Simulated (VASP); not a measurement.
Level of theory: PBEsol GGA, VASP's PBE PAW potentials (set 64) (plane waves; VASP 6.6.1).

The input files of a VASP run:

**INCAR**
```
! general
SYSTEM  = SnSe
PREC    = Accurate
ENCUT   = 500   ! plane-wave cut-off (eV)
LREAL   = .FALSE.   ! projection in real space or not
LASPH   = .TRUE.   ! aspherical one-centre terms

! electronic loop
EDIFF   = 1E-6   ! SCF stop (eV)
NELM    = 100
ALGO    = Normal   ! blocked Davidson
LMAXMIX = 4

! smearing
ISMEAR  = 0
SIGMA   = 0.05   ! width (eV)

! functional
GGA     = PS   ! PBEsol

! ions
IBRION  = 2
NSW     = 40   ! most ionic steps
ISIF    = 3   ! ions, shape and volume
EDIFFG  = -0.02
PSTRESS = 450   ! kbar

! output
LWAVE   = .FALSE.
LCHARG  = .FALSE.
```

**KPOINTS**
```
Automatic mesh
0
Gamma
8 8 8
0 0 0
```

POSCAR:
```
SnSe
1.0
  0.0000000000   2.7022498926   2.7022498926
  2.7022498926   0.0000000000   2.7022498926
  2.7022498926   2.7022498926   0.0000000000
Sn Se
1 1
Cart
  0.0000000000   0.0000000000   0.0000000000
  2.7022498926   2.7022498926   2.7022498926
```

POTCAR, in this order: Sn_d Se (PBE.64 set). Program: vasp_std.

Output

### OSZICAR
```
       N       E                     dE             d eps       ncg     rms          rms(c)
DAV:   1     0.132099124884E+03    0.13210E+03   -0.10251E+04   818   0.193E+03
DAV:   2     0.252255605649E+01   -0.12958E+03   -0.12660E+03   860   0.402E+02
DAV:   3    -0.790619240075E+01   -0.10429E+02   -0.10139E+02  1046   0.993E+01
DAV:   4    -0.811831334417E+01   -0.21212E+00   -0.21207E+00   872   0.159E+01
DAV:   5    -0.812439914641E+01   -0.60858E-02   -0.60857E-02  1164   0.266E+00    0.627E+00
DAV:   6    -0.804114420341E+01    0.83255E-01   -0.13500E-01  1166   0.384E+00    0.389E+00
DAV:   7    -0.802865082824E+01    0.12493E-01   -0.59637E-02  1036   0.192E+00    0.798E-01
DAV:   8    -0.802722438154E+01    0.14264E-02   -0.87335E-03  1158   0.104E+00    0.119E-01
DAV:   9    -0.802723123572E+01   -0.68542E-05   -0.46525E-04   952   0.269E-01    0.682E-02
DAV:  10    -0.802722991242E+01    0.13233E-05   -0.24934E-05  1018   0.410E-02    0.140E-02
DAV:  11    -0.802722942368E+01    0.48874E-06   -0.84032E-06  1146   0.341E-02
   1 F= 0.30570752E+01 E0= 0.30570798E+01  d E =0.305708E+01
       N       E                     dE             d eps       ncg     rms          rms(c)
DAV:   1    -0.187664649522E+02   -0.10739E+02   -0.22982E+02  1010   0.231E+02    0.248E+01
DAV:   2    -0.647323709472E+01    0.12293E+02   -0.26367E+01  1022   0.201E+02    0.861E+00
DAV:   3    -0.444750776199E+01    0.20257E+01   -0.40177E+00  1114   0.493E+01    0.240E+00
DAV:   4    -0.433134359252E+01    0.11616E+00   -0.43767E-01  1206   0.769E+00    0.838E-01
DAV:   5    -0.432245130591E+01    0.88923E-02   -0.30557E-02   986   0.187E+00    0.301E-01
DAV:   6    -0.432017700682E+01    0.22743E-02   -0.31626E-03  1262   0.117E+00    0.128E-01
DAV:   7    -0.432015077205E+01    0.26235E-04   -0.55420E-04  1222   0.301E-01    0.306E-02
DAV:   8    -0.432014962377E+01    0.11483E-05   -0.26851E-05  1110   0.747E-02    0.205E-02
DAV:   9    -0.432014928105E+01    0.34272E-06   -0.22646E-06   590   0.284E-02
   2 F= 0.40452643E+01 E0= 0.40463007E+01  d E =0.988189E+00
       N       E                     dE             d eps       ncg     rms          rms(c)
DAV:   1    -0.140222065610E+02   -0.97021E+01   -0.18104E+02  1016   0.368E+02    0.152E+01
DAV:   2    -0.885960566505E+01    0.51626E+01   -0.10503E+01  1004   0.579E+01    0.642E+00
DAV:   3    -0.744335375491E+01    0.14163E+01   -0.45772E+00  1044   0.371E+01    0.854E-01
DAV:   4    -0.742308074011E+01    0.20273E-01   -0.20565E-01   842   0.516E+00    0.493E-01
DAV:   5    -0.740537345202E+01    0.17707E-01   -0.86241E-03  1122   0.116E+00    0.212E-01
DAV:   6    -0.740245224466E+01    0.29212E-02   -0.24783E-03   940   0.701E-01    0.514E-02
DAV:   7    -0.740243969789E+01    0.12547E-04   -0.10488E-04   884   0.102E-01    0.103E-02
DAV:   8    -0.740243942901E+01    0.26888E-06   -0.31300E-06   874   0.245E-02
   3 F= 0.29061260E+01 E0= 0.29067781E+01  d E =-.150949E+00
       N       E                     dE             d eps       ncg     rms          rms(c)
DAV:   1    -0.735091382601E+01    0.51526E-01   -0.11394E-01  1016   0.680E+00    0.422E-01
DAV:   2    -0.734673916434E+01    0.41747E-02   -0.70227E-03  1004   0.190E+00    0.179E-01
DAV:   3    -0.734570798053E+01    0.10312E-02   -0.29813E-03  1002   0.111E+00    0.289E-02
DAV:   4    -0.734569336534E+01    0.14615E-04   -0.14232E-04   842   0.142E-01    0.143E-02
DAV:   5    -0.734568483494E+01    0.85304E-05   -0.81880E-06  1158   0.335E-02    0.398E-03
DAV:   6    -0.734568485026E+01   -0.15319E-07   -0.63231E-07   424   0.109E-02
   4 F= 0.29048139E+01 E0= 0.29055031E+01  d E =-.152261E+00
       N       E                     dE             d eps       ncg     rms          rms(c)
DAV:   1    -0.732586216962E+01    0.19823E-01   -0.14344E-02  1022   0.243E+00    0.150E-01
DAV:   2    -0.732533679421E+01    0.52538E-03   -0.88071E-04  1004   0.670E-01    0.636E-02
DAV:   3    -0.732520756760E+01    0.12923E-03   -0.37642E-04  1008   0.395E-01    0.102E-02
DAV:   4    -0.732520650676E+01    0.10608E-05   -0.18047E-05   848   0.507E-02    0.502E-03
DAV:   5    -0.732520601944E+01    0.48732E-06   -0.77657E-07   448   0.118E-02
   5 F= 0.29047324E+01 E0= 0.29054316E+01  d E =-.152343E+00
```

### OUTCAR
```
------------------------ aborting loop because EDIFF is reached ----------------------------------------
  FORCE on cell =-STRESS in cart. coord.  units (eV):
  Direction    XX          YY          ZZ          XY          YZ          ZX
  --------------------------------------------------------------------------------------
  Total       10.2465629     10.2465629     10.2465629      0.0000000      0.0000000     -0.0000000
  in kB      450.7312888    450.7312888    450.7312888      0.0000000      0.0000000     -0.0000000
  external PRESSURE =       0.7312888 kB  Pullay stress =     450.0000000 kB
  volume of cell :       36.42
      direct lattice vectors                 reciprocal lattice vectors
     0.000000000  2.630956681  2.630956681    -0.190044938  0.190044938  0.190044938
     2.630956681  0.000000000  2.630956681     0.190044938 -0.190044938  0.190044938
     2.630956681  2.630956681  0.000000000     0.190044938  0.190044938 -0.190044938
 POSITION                                       TOTAL-FORCE (eV/Angst)
 -----------------------------------------------------------------------------------
      0.00000      0.00000      0.00000        -0.000000      0.000000      0.000000
      2.63096      2.63096      2.63096         0.000000     -0.000000     -0.000000
 -----------------------------------------------------------------------------------
    total drift:                               -0.000000      0.000000      0.000000
  FREE ENERGIE OF THE ION-ELECTRON SYSTEM (eV)
  ---------------------------------------------------
  free  energy   TOTEN  =        -7.3252060194 eV

  energy  without entropy=       -7.3238076891  energy(sigma->0) =       -7.32450685
  enthalpy is  TOTEN    =         2.9047323990 eV   P V=       10.2299384184

 reached required accuracy - stopping structural energy minimisation
```
(Selected blocks of OUTCAR.)

CONTCAR:
```
SnSe
   1.00000000000000
     0.0000000000000000    2.6309566810540832    2.6309566810540836
     2.6309566810540832    0.0000000000000000    2.6309566810540836
     2.6309566810540832    2.6309566810540832    0.0000000000000000
  Sn              Se
     1     1
Direct
     0.0000000000000000    0.0000000000000000    0.0000000000000000
     0.5000000000000000    0.5000000000000000    0.5000000000000000
```

**OUTCAR**
```
 val. band max:       11.6004952252   @ k =   0.5000   0.0000   0.0000

 cond. band min:      11.7075695535   @ k =  -0.3750   0.2500   0.1250


 Fermi energy:        11.6102516344

 k-point     1 :       0.0000    0.0000    0.0000
  band No.  band energies     occupation
      1     -10.9793      2.00000
      2     -10.9793      2.00000
      3     -10.9490      2.00000
      4     -10.9490      2.00000
      5     -10.9490      2.00000
      6      -6.5534      2.00000
      7       7.3905      2.00000
      8       7.3905      2.00000
      9       7.3905      2.00000
     10       7.6913      2.00000
     11      16.1171      0.00000
     12      16.1171      0.00000
     13      16.1171      0.00000
     14      16.7930      0.00000

 k-point     2 :       0.1250    0.0000    0.0000
  band No.  band energies     occupation
      1     -10.9855      2.00000
      2     -10.9855      2.00000
      3     -10.9488      2.00000
      4     -10.9413      2.00000
      5     -10.9413      2.00000
      6      -6.3461      2.00000
      7       5.1540      2.00000
      8       7.4242      2.00000
      9       7.4242      2.00000
     10       9.5892      2.00000
     11      14.8142      0.00000
     12      15.1928      0.00000
     13      15.1928      0.00000
     14      16.7745      0.00000

 k-point     3 :       0.2500    0.0000    0.0000
  band No.  band energies     occupation
      1     -11.0037      2.00000
      2     -11.0037      2.00000
      3     -10.9490      2.00000
      4     -10.9194      2.00000
      5     -10.9194      2.00000
      6      -5.7554      2.00000
      7       2.8191      2.00000
      8       7.5426      2.00000
      9       7.5426      2.00000
     10      10.6003      2.00000
     11      13.4149      0.00000
     12      13.4149      0.00000
     13      13.9294      0.00000
     14      16.9686      0.00000

 k-point     4 :       0.3750    0.0000    0.0000
  band No.  band energies     occupation
...
```

The compressed cell is a metal at this level: the "val. band max" and "cond. band min" in OUTCAR are only the mesh's levels next to the Fermi energy, and their difference is no band gap. Energy and stress use the plane-wave basis of the starting cell. Unless said otherwise, spin-orbit coupling is left out, though it shifts the bands of the heavy elements here.

The structure was generated: SnSe was put into the rock salt type (Fm-3m), which need not be its known phase. This run relaxes it under an external pressure of 45 GPa. Symmetry was kept, so distortions that lower it aren't found.
